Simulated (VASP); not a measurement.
A 63-atom supercell of NaCl (rock salt) holds Cl vacancy in charge state +1. It is relaxed twice, with the total moment held at 0 and at 2 μB. These are PBE GGA, VASP's PBE PAW potentials (set 64) (plane waves; VASP) values and carry that method's errors. Run with PREC = Normal, LREAL = Auto, ISYM = 0, NELECT = 440.0, EDIFF = 1E-5, 400 eV cut-off, 1×1×1 Γ-centred mesh, Gaussian smearing of 0.050 eV, potentials Na_pv Cl.

The cell is charged, with a uniform compensating background. The supercell is sampled at Γ alone, which is coarse: total energies, pressure and levels can be off, energies of defects by several tenths of an eV.

Which spin state lies lower, and by how much?

The state with 0 μB lies lower, by 4.27 eV.

The cell is a supercell with a defect, built from NaCl (rock salt).
